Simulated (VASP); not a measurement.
Method: PBE GGA, VASP's PBE PAW potentials (set 64) (plane waves; VASP).

A VASP calculation is set up with these files.

### INCAR
```
GGA = PE   ! PBE
EDIFF = 1E-6   ! SCF stop (eV)
PREC = Accurate
LASPH = .True.   ! aspherical one-centre terms
LREAL = .False.
ISIF = 2   ! forces and stress, cell fixed
LCHARG = .False.
NELM = 100   ! most electronic steps
SIGMA = 0.05
SYSTEM = TaS2
ENCUT = 300
ISMEAR = 0   ! Gaussian
ALGO = Normal
LMAXMIX = 6   ! l cut-off of mixed one-centre charges
LWAVE = .False.
```

### KPOINTS
```
Automatic mesh
0
Gamma
5 5 1
0 0 0
```

### POSCAR
```
TaS2
1.0
  3.5963400000   0.0000000000   0.0000000000
 -1.7981700000   3.1145220000   0.0000000000
  0.0000000000   0.0000000000  16.9203150000
Ta S
1 2
Direct
  0.0000000000   0.0000000000   0.5000000000
  0.3333330000   0.6666670000   0.5862960000
  0.6666670000   0.3333330000   0.4137040000
```

POTCAR, in this order: Ta_pv S (PBE.64 set). Program: vasp_std.

Output

OUTCAR:
```
 ion  position               nearest neighbor table
   1  0.000  0.000  0.500-   2 2.54   3 2.54   3 2.54   2 2.54   3 2.54   2 2.54
   2  0.333  0.667  0.586-   1 2.54   1 2.54   1 2.54
   3  0.667  0.333  0.414-   1 2.54   1 2.54   1 2.54
  LATTYP: Found a hexagonal cell.
 ALAT       =     3.5963400000
 C/A-ratio  =     4.7048707853
 Subroutine PRICEL returns:
 Original cell was already a primitive cell.
 Subroutine GETGRP returns: Found 12 space group operations
The static configuration has the point symmetry D_3d.
The dynamic configuration has the point symmetry D_3d.
 Subroutine INISYM returns: Found 12 space group operations
 Subroutine IBZKPT returns following result:
 Found      5 irreducible k-points:

 Following reciprocal coordinates:
            Coordinates               Weight
  0.000000  0.000000  0.000000      1.000000
  0.200000  0.000000  0.000000      6.000000
  0.400000 -0.000000  0.000000      6.000000
  0.200000  0.200000  0.000000      6.000000
  0.400000  0.200000  0.000000      6.000000
   k-points           NKPTS =      5   k-points in BZ     NKDIM =      5   number of bands    NBANDS=     15
   number of dos      NEDOS =    301   number of ions     NIONS =      3
...
```

**OSZICAR**
```
       N       E                     dE             d eps       ncg     rms          rms(c)
DAV:   1     0.982911036801E+02    0.98291E+02   -0.86429E+03   190   0.762E+02
DAV:   2    -0.152562103454E+02   -0.11355E+03   -0.11246E+03   185   0.197E+02
DAV:   3    -0.247948274294E+02   -0.95386E+01   -0.95086E+01   220   0.584E+01
DAV:   4    -0.249567429222E+02   -0.16192E+00   -0.16150E+00   192   0.830E+00
DAV:   5    -0.249636528794E+02   -0.69100E-02   -0.64366E-02   244   0.143E+00    0.167E+01
DAV:   6    -0.230132233710E+02    0.19504E+01   -0.10132E+01   171   0.191E+01    0.951E+00
DAV:   7    -0.229405963360E+02    0.72627E-01   -0.62537E-01   185   0.511E+00    0.322E+00
DAV:   8    -0.229337392010E+02    0.68571E-02   -0.78248E-02   192   0.187E+00    0.570E-01
DAV:   9    -0.229320925962E+02    0.16466E-02   -0.57260E-03   220   0.538E-01    0.292E-01
DAV:  10    -0.229314706353E+02    0.62196E-03   -0.19921E-03   192   0.295E-01    0.101E-01
DAV:  11    -0.229313352714E+02    0.13536E-03   -0.28820E-04   220   0.984E-02    0.342E-02
DAV:  12    -0.229312808232E+02    0.54448E-04   -0.16844E-04   199   0.646E-02    0.481E-02
DAV:  13    -0.229313140437E+02   -0.33220E-04   -0.95487E-05   207   0.550E-02    0.241E-02
DAV:  14    -0.229313720431E+02   -0.57999E-04   -0.52494E-05   207   0.337E-02    0.145E-02
DAV:  15    -0.229314113988E+02   -0.39356E-04   -0.12862E-05   206   0.154E-02    0.403E-03
DAV:  16    -0.229314394248E+02   -0.28026E-04   -0.29974E-06   182   0.646E-03    0.325E-03
DAV:  17    -0.229314786724E+02   -0.39248E-04   -0.16838E-06   160   0.521E-03    0.249E-03
DAV:  18    -0.229314958986E+02   -0.17226E-04   -0.80098E-07   159   0.291E-03    0.234E-03
DAV:  19    -0.229315060179E+02   -0.10119E-04   -0.88435E-07   152   0.262E-03    0.814E-04
DAV:  20    -0.229315072922E+02   -0.12743E-05   -0.64858E-08   152   0.808E-04    0.497E-04
DAV:  21    -0.229315077512E+02   -0.45905E-06   -0.21918E-08   131   0.490E-04
   1 F= -.22931508E+02 E0= -.22929887E+02  d E =-.324135E-02
```

**OUTCAR**
```
------------------------ aborting loop because EDIFF is reached ----------------------------------------
  FORCE on cell =-STRESS in cart. coord.  units (eV):
  Direction    XX          YY          ZZ          XY          YZ          ZX
  --------------------------------------------------------------------------------------
  Total       -4.5651954     -4.5651960     -1.2282628     -0.0000000     -0.0000000     -0.0000000
  in kB      -38.5930736    -38.5930785    -10.3834409     -0.0000000     -0.0000000     -0.0000000
  external PRESSURE =     -29.1898644 kB  Pullay stress =       0.0000000 kB
  volume of cell :      189.52
      direct lattice vectors                 reciprocal lattice vectors
     3.596340000  0.000000000  0.000000000     0.278060473  0.160538278  0.000000000
    -1.798170000  3.114522000  0.000000000     0.000000000  0.321076557  0.000000000
     0.000000000  0.000000000 16.920315000     0.000000000  0.000000000  0.059100555
  FREE ENERGIE OF THE ION-ELECTRON SYSTEM (eV)
  ---------------------------------------------------
  free  energy   TOTEN  =       -22.9315077512 eV

  energy  without entropy=      -22.9282663968  energy(sigma->0) =      -22.92988707
```
(Selected blocks of OUTCAR.)

File OUTCAR:
```
 val. band max:       -2.0491534261   @ k =   0.2000   0.0000   0.0000

 cond. band min:      -1.9683679991   @ k =   0.0000   0.0000   0.0000


 Fermi energy:        -1.9828425258

 k-point     1 :       0.0000    0.0000    0.0000
  band No.  band energies     occupation
      1     -37.6243      2.00000
      2     -37.6243      2.00000
      3     -37.5516      2.00000
      4     -16.0795      2.00000
      5     -14.6811      2.00000
      6      -7.4242      2.00000
      7      -5.9935      2.00000
      8      -5.9935      2.00000
      9      -4.0596      2.00000
     10      -3.0783      2.00000
     11      -3.0783      2.00000
     12      -1.9684      0.68225
     13      -1.9684      0.68205
     14      -1.1355      0.00000
     15       1.8834      0.00000

 k-point     2 :       0.2000    0.0000    0.0000
  band No.  band energies     occupation
      1     -37.6698      2.00000
      2     -37.6350      2.00000
      3     -37.5434      2.00000
      4     -15.6513      2.00000
      5     -14.6838      2.00000
      6      -6.9826      2.00000
      7      -6.5383      2.00000
      8      -5.7855      2.00000
      9      -5.1720      2.00000
     10      -3.9644      2.00000
     11      -3.6523      2.00000
     12      -2.0492      1.93928
     13      -0.9378      0.00000
     14      -0.4373      0.00000
     15       1.1200      0.00000

 k-point     3 :       0.4000   -0.0000    0.0000
  band No.  band energies     occupation
      1     -37.7423      2.00000
      2     -37.6522      2.00000
      3     -37.5304      2.00000
      4     -14.9498      2.00000
      5     -14.5568      2.00000
      6      -7.7652      2.00000
      7      -6.4443      2.00000
      8      -5.7320      2.00000
      9      -5.6637      2.00000
     10      -4.4058      2.00000
     11      -4.2356      2.00000
     12      -2.4683      2.00000
     13      -0.3511      0.00000
     14      -0.0089      0.00000
     15       2.1530      0.00000
...
```

At this cut-off the stress carries a Pulay error, which pulls relaxed volumes low. The cell holds a wide vacuum, so values per volume refer to the whole cell. Unless said otherwise, spin-orbit coupling is left out, though it shifts the bands of the heavy elements here.

The cell is a sheet with vacuum, built from a generated structure.
